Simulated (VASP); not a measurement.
# Si (P6/mmm) in VASP: notebook

The runs below take Si through single point, with PBE.

All numbers are computed with VASP 6.6.1; they aren't measurements. Logs are shortened: lines on timing, memory, paths and dates and some standing lists are left out, and cuts for length are marked.

**1. The cell of the first run**

The structure is hexagonal, space group P6/mmm (No. 191). The conventional cell has a = 1.927 Å, b = 1.927 Å, c = 1.875 Å, α = 90.00°, β = 90.00°, γ = 120.00°. Si (site symmetry 6/mmm) has 8 Si at 1.87 to 1.93 Å within 2.5 Å.

This isn't the form of Si at room conditions, which is diamond.

**2. Single point, PBE (6.03 Å³/atom)**

Contents of POSCAR:

```
Si
1.0
    1.9268737777      0.0000000000      0.0000000000
   -0.9634368888      1.6687216413      0.0000000000
    0.0000000000      0.0000000000      1.8745892566
Si
1
Direct
    0.0000000000      0.0000000000      0.0000000000
```

Contents of INCAR.step1:

```
SYSTEM = Si
ALGO = Normal ; EDIFF = 1E-6
ENCUT = 520 ; GGA = PE
ISIF = 2 ; ISMEAR = -1
LASPH = .TRUE. ; LCHARG = .TRUE.
LREAL = .FALSE. ; LWAVE = .FALSE.
NBANDS = 8 ; NELM = 80
PREC = Accurate ; SIGMA = 0.08
```

Contents of KPOINTS.step1:

```
k-points
0
G
  16 16 15
  0 0 0
```

Contents of INCAR.step2:

```
SYSTEM = Si
ALGO = Normal ; EDIFF = 1E-6
ENCUT = 520 ; GGA = PE
ICHARG = 11 ; ISIF = 2
ISMEAR = -5 ; LASPH = .TRUE.
LCHARG = .FALSE. ; LORBIT = 11
LREAL = .FALSE. ; LWAVE = .FALSE.
NBANDS = 8 ; NEDOS = 2001
NELM = 80 ; PREC = Accurate
SIGMA = 0.08
```

Contents of KPOINTS.step2:

```
k-points
0
G
  24 24 23
  0 0 0
```

Potentials or basis: VASP PAW PBE potentials, release 64 (Si).

The run is started by

```bash
cat potpaw_PBE.64/Si/POTCAR > POTCAR
cp INCAR.step1 INCAR
cp KPOINTS.step1 KPOINTS
mpirun -np 1 vasp_std > vasp.out
cp INCAR.step2 INCAR
cp KPOINTS.step2 KPOINTS
mpirun -np 1 vasp_std > vasp.out
```

OUTCAR:

```text
SYSTEM = Si
   EDIFF = 1E-6
   ENCUT = 520
   GGA = PE
   ICHARG = 11
   ISIF = 2
   ISMEAR = -5
   LASPH = .TRUE.
   LORBIT = 11
   LREAL = .FALSE.
   NELM = 80
   PREC = Accurate

 ion  position               nearest neighbor table
   1  0.000  0.000  0.000-

  LATTYP: Found a hexagonal cell.
 ALAT       =     1.9268737777
 C/A-ratio  =     0.9728656222

  Lattice vectors:

 A1 = (   1.9268737777,   0.0000000000,   0.0000000000)
 A2 = (  -0.9634368888,   1.6687216413,   0.0000000000)
 A3 = (   0.0000000000,   0.0000000000,   1.8745892566)

Analysis of symmetry for initial positions (statically):
=====================================================================
 Subroutine PRICEL returns:
 Original cell was already a primitive cell.

 Routine SETGRP: Setting up the symmetry group for a
 hexagonal supercell.

 Subroutine GETGRP returns: Found 24 space group operations
 (whereof 24 operations were pure point group operations)
 out of a pool of 24 trial point group operations.

The static configuration has the point symmetry D_6h.

Analysis of symmetry for dynamics (positions and initial velocities):
=====================================================================
 Subroutine PRICEL returns:
 Original cell was already a primitive cell.

 Routine SETGRP: Setting up the symmetry group for a
 hexagonal supercell.

 Subroutine GETGRP returns: Found 24 space group operations
 (whereof 24 operations were pure point group operations)
 out of a pool of 24 trial point group operations.

The dynamic configuration has the point symmetry D_6h.

 Subroutine INISYM returns: Found 24 space group operations
 (whereof 24 operations are pure point group operations),
 and found     1 'primitive' translations

----------------------------------------------------------------------------------------

                                     Primitive cell

  volume of cell :       6.0276

  direct lattice vectors                    reciprocal lattice vectors
     1.926873778  0.000000000  0.000000000     0.518975354  0.299630560  0.000000000
    -0.963436889  1.668721641  0.000000000     0.000000000  0.599261120  0.000000000
     0.000000000  0.000000000  1.874589257     0.000000000  0.000000000  0.533450193

  length of vectors
     1.926873778  1.926873778  1.874589257     0.599261120  0.599261120  0.533450193

  position of ions in fractional coordinates (direct lattice)
     0.000000000  0.000000000  0.000000000

  ion indices of the primitive-cell ions
   primitive index   ion index
                 1           1

----------------------------------------------------------------------------------------

 KPOINTS: k-points

Automatic generation of k-mesh.
 Grid dimensions read from file:
 generate k-points for:   24   24   23

 Generating k-lattice:

  Cartesian coordinates                     Fractional coordinates (reciprocal lattice)
     0.021623973  0.012484607  0.000000000     0.041666667  0.000000000  0.000000000
     0.000000000  0.024969213  0.000000000     0.000000000  0.041666667  0.000000000
     0.000000000  0.000000000  0.023193487     0.000000000  0.000000000  0.043478261

  Length of vectors
     0.024969213  0.024969213  0.023193487

  Shift w.r.t. Gamma in fractional coordinates (k-lattice)
     0.000000000  0.000000000  0.000000000

 TETIRR: Found  13157 inequivalent tetrahedra from    79488

 Subroutine IBZKPT returns following result:
 ===========================================

 Found    732 irreducible k-points:

 Following reciprocal coordinates:
            Coordinates               Weight
  0.000000  0.000000  0.000000      1.000000
  0.041667  0.000000  0.000000      6.000000
  0.083333  0.000000  0.000000      6.000000
  0.125000  0.000000  0.000000      6.000000
  0.166667  0.000000  0.000000      6.000000
  0.208333 -0.000000  0.000000      6.000000
[... 16 lines left out ...]
  0.416667  0.041667  0.000000     12.000000
  0.458333  0.041667  0.000000     12.000000
 [... further k-points ...]
   k-points           NKPTS =    732   k-points in BZ     NKDIM =    732   number of bands    NBANDS=      8
   number of dos      NEDOS =   2001   number of ions     NIONS =      1
   total plane-waves  NPLWV =   2744
   dimension x,y,z NGX =    14 NGY =   14 NGZ =   14
   dimension x,y,z NGXF=    28 NGYF=   28 NGZF=   28
   ions per type =               1
   NGX,Y,Z   is equivalent  to a cutoff of  12.08, 12.08, 12.42 a.u.
   NGXF,Y,Z  is equivalent  to a cutoff of  24.16, 24.16, 24.83 a.u.
 SYSTEM =  Si
   PREC   = accura    normal or accurate (medium, high low for compatibility)
   ISTART =      0    job   : 0-new  1-cont  2-samecut
   ICHARG =     11    charge: 1-file 2-atom 10-const
   ISPIN  =      1    spin polarized calculation?
   LNONCOLLINEAR =      F non collinear calculations
   LSORBIT =      F    spin-orbit coupling
   LASPH  =      T    aspherical Exc in radial PAW
   ENCUT  =  520.0 eV  38.22 Ry    6.18 a.u.   3.58  3.58  3.49*2*pi/ulx,y,z
   NELM   =     80;   NELMIN=  2; NELMDL=  0     # of ELM steps
   EDIFF  = 0.1E-05   stopping-criterion for ELM
   LREAL  =      F    real-space projection
   EDIFFG = 0.1E-04   stopping-criterion for IOM
   NSW    =      0    number of steps for IOM
   IBRION =     -1    ionic relax: 0-MD 1-quasi-New 2-CG
   NFREE  =      0    steps in history (QN), initial steepest desc. (CG)
   ISIF   =      2    stress and relaxation
   ISYM   =      2    0-nonsym 1-usesym 2-fastsym
   POTIM  = 0.5000    time-step for ionic-motion
   TEBEG  =    0.0;   TEEND  =   0.0 temperature during run
   PSTRESS=    0.0 pullay stress
   NELECT =       4.0000    total number of electrons
   NUPDOWN=      -1.0000    fix difference up-down
   EMIN   =  10.00;   EMAX   =-10.00  energy-range for DOS
   EFERMI =   0.00;   METHOD = LEGACY
   ISMEAR =    -5;   SIGMA  =   0.08  broadening in eV -4-tet -1-fermi 0-gaus
   EFERMI_NEDOS =   21; number of points for ismear=-14 and -15
   IALGO  =     38    algorithm
   IMIX   =      4    mixing-type and parameters
     AMIX     =   0.40;   BMIX     =  1.00
     AMIX_MAG =   1.60;   BMIX_MAG =  1.00
  volume/ion in A,a.u.               =       6.03        40.68
  Fermi-wavevector in a.u.,A,eV,Ry     =   1.427952  2.698439 27.742933  2.039048
  Thomas-Fermi vector in A             =   2.548067
   LORBIT       =     11    0 simple, 1 ext, 2 COOP (PROOUT), +10 PAW based schemes
   GGA     = PE    functional components
   LHFCALC =     F    Hartree Fock is set to
   AEXX    =    0.0000 exact exchange contribution
   IVDW    =     0    specifies the selected vdW correction
   LEPSILON=     F    determine dielectric tensor
   LRPA    =     F    only Hartree local field effects (RPA)
 non-spin polarized calculation
 Fermi weights with tetrahedron method with Bloechl corrections
  energy-cutoff  :      520.00
  volume of cell :        6.03
 maximum number of plane-waves:       175

 number of electron       4.0000000 magnetization

 Free energy of the ion-electron system (eV)
  ---------------------------------------------------
  ext. energy  EPLUGINS =         0.00000000
  ---------------------------------------------------
  free energy    TOTEN  =         3.31036703 eV

  energy without entropy =        3.31036703  energy(sigma->0) =        3.31036703

 E-fermi :  25.8131     XC(G=0): -15.1207

 val. band max:       26.0887074228   @ k =   0.2083   0.2083   0.2609
 cond. band min:      25.6577265975   @ k =   0.2917   0.2083   0.3478
 fundamental gap:     -0.4309808253
 Fermi energy:        25.8131471673

 k-point     1 :       0.0000    0.0000    0.0000
  band No.  band energies     occupation
      1       1.6544      2.00000
      2      33.1388      0.00000
      3      40.9077      0.00000
      4      43.3731      0.00000
      5      43.3731      0.00000
      6      51.2820      0.00000
      7      52.1050      0.00000
      8      52.1050      0.00000

 k-point     2 :       0.0417    0.0000    0.0000
  band No.  band energies     occupation
      1       1.7436      2.00000
      2      33.1389      0.00000
      3      40.9583      0.00000
      4      42.1454      0.00000
      5      43.2002      0.00000
      6      51.7608      0.00000
      7      52.4176      0.00000
      8      52.8419      0.00000

 k-point     3 :       0.0833    0.0000    0.0000
  band No.  band energies     occupation
      1       2.0105      2.00000
      2      33.1130      0.00000
      3      39.6790      0.00000
      4      41.1101      0.00000
      5      42.7451      0.00000
      6      51.4129      0.00000
      7      53.2909      0.00000
      8      55.6891      0.00000

 k-point     4 :       0.1250    0.0000    0.0000
  band No.  band energies     occupation
      1       2.4535      2.00000
      2      32.9321      0.00000
      3      37.0975      0.00000
      4      41.3634      0.00000
      5      42.1357      0.00000
      6      50.9069      0.00000
      7      54.5969      0.00000
      8      59.0572      0.00000

 k-point     5 :       0.1667    0.0000    0.0000
  band No.  band energies     occupation
      1       3.0697      2.00000
      2      32.0915      0.00000
      3      35.1624      0.00000
      4      41.4769      0.00000
      5      41.7186      0.00000
      6      50.4390      0.00000
      7      56.2281      0.00000
      8      62.4739      0.00000
[... 177 lines left out ...]
 k-point    22 :       0.3750    0.0417    0.0000
  band No.  band energies     occupation
      1       9.3632      2.00000
      2      19.3355      2.00000
      3      32.9773      0.00000
      4      39.6389      0.00000
      5      45.2761      0.00000
      6      52.2068      0.00000
      7      56.4974      0.00000
      8      63.2154      0.00000

 k-point    23 :       0.4167    0.0417    0.0000
  band No.  band energies     occupation
      1      10.8929      2.00000
      2      17.2841      2.00000
      3      32.8356      0.00000
      4      39.5159      0.00000
      5      45.9479      0.00000
      6      53.0971      0.00000
      7      55.2458      0.00000
      8      61.6667      0.00000

 k-point    24 :       0.4583    0.0417    0.0000
  band No.  band energies     occupation
      1      12.2711      2.00000
      2      15.6450      2.00000
      3      32.7598      0.00000
      4      39.4530      0.00000
      5      46.3681      0.00000
      6      53.7510      0.00000
      7      54.5328      0.00000
      8      60.6690      0.00000

 [... further k-points ...]
[... 5 lines left out ...]
  --------------------------------------------------------------------------------------
  -------------------------------------------------------------------------------------
  Total       23.9431631     23.9431631     23.9042786      0.0000000     -0.0000000      0.0000000
  in kB     6364.2732556   6364.2732551   6353.9374644      0.0000002     -0.0000000      0.0000000
  external PRESSURE =    6360.8279917 kB  Pullay stress =       0.0000000 kB

 VOLUME and BASIS-vectors are now :
 -----------------------------------------------------------------------------
  energy-cutoff  :      520.00
  volume of cell :        6.03
      direct lattice vectors                 reciprocal lattice vectors
     1.926873778  0.000000000  0.000000000     0.518975354  0.299630560  0.000000000
    -0.963436889  1.668721641  0.000000000     0.000000000  0.599261120  0.000000000
     0.000000000  0.000000000  1.874589257     0.000000000  0.000000000  0.533450193

 POSITION                                       TOTAL-FORCE (eV/Angst)
 -----------------------------------------------------------------------------------
      0.00000      0.00000      0.00000         0.000000      0.000000      0.000000
 -----------------------------------------------------------------------------------
    total drift:                                0.000000     -0.000000      0.000000

  FREE ENERGIE OF THE ION-ELECTRON SYSTEM (eV)
  ---------------------------------------------------
  free  energy   TOTEN  =         3.3103670282 eV

  energy  without entropy=        3.3103670282  energy(sigma->0) =        3.31036703

 total charge

# of ion       s       p       d       tot
------------------------------------------
    1        0.966   1.700   0.000   2.666
```

It took 40 s on 1 thread of Intel Xeon 8259CL, shared host; peak memory 0.15 GiB.

What came out:

```
Valence electrons inside the program's atomic spheres : Si 2.67
```

Levels at points of the mesh, in eV from the Fermi level:
| k point | band 1 | band 2 | band 3 | band 4 | band 5 | band 6 |
| --- | --- | --- | --- | --- | --- | --- |
| (0.00, 0.00, 0.00) | -24.16 | 7.33 | 15.09 | 17.56 | 17.56 | 25.47 |
| (0.50, 0.00, 0.00) | -13.31 | -10.54 | 7.86 | 12.69 | 20.55 | 27.99 |

Caveat: tetrahedron occupations give inexact forces and stress in metals.

**3. Single point, PBE**

This run uses another cell than the first one, of 15.07 Å³/atom.

Contents of POSCAR:

```
Si
1.0
    2.6488312496      0.0000000000      0.0000000000
   -1.3244156248      2.2939551525      0.0000000000
    0.0000000000      0.0000000000      2.4799566126
Si
1
Direct
    0.0000000000      0.0000000000      0.0000000000
```

Contents of INCAR.step1:

```
  ALGO = Normal
  EDIFF = 1E-6
  ENCUT = 520
  GGA = PE
  ISIF = 2
  ISMEAR = -1
  LASPH = True
  LCHARG = True
  LREAL = False
  LWAVE = False
  NBANDS = 8
  NELM = 100
  PREC = Accurate
  SIGMA = 0.08
```

Contents of KPOINTS.step1:

```
k-points
0
Gamma
  16 16 15
```

Contents of INCAR.step2:

```
  ALGO = Normal
  EDIFF = 1E-6
  ENCUT = 520
  GGA = PE
  ICHARG = 11
  ISIF = 2
  ISMEAR = -5
  LASPH = True
  LCHARG = False
  LORBIT = 11
  LREAL = False
  LWAVE = False
  NBANDS = 8
  NEDOS = 2001
  NELM = 100
  PREC = Accurate
  SIGMA = 0.08
```

Contents of KPOINTS.step2:

```
k-points
0
Gamma
  24 24 23
```

Potentials or basis: VASP PAW PBE potentials, release 64 (Si).

The run is started by

```bash
cat potpaw_PBE.64/Si/POTCAR > POTCAR
cp INCAR.step1 INCAR
cp KPOINTS.step1 KPOINTS
mpirun -np 1 vasp_std > vasp.out
cp INCAR.step2 INCAR
cp KPOINTS.step2 KPOINTS
mpirun -np 1 vasp_std > vasp.out
```

It took 1.7 min on 1 thread of Intel Xeon 8259CL, shared host; peak memory 0.2 GiB.

The run converged. Its results:

* Valence electrons inside the program's atomic spheres: Si 1.59

Levels at points of the mesh, in eV from the Fermi level:
```tsv
k point	band 1	band 2	band 3	band 4	band 5
(0.00, 0.00, 0.00)	-13.92	7.51	7.96	9.97	9.97
(0.50, 0.00, 0.00)	-7.62	-6.67	4.95	6.43	12.64
```

Caveat: tetrahedron occupations give inexact forces and stress in metals.
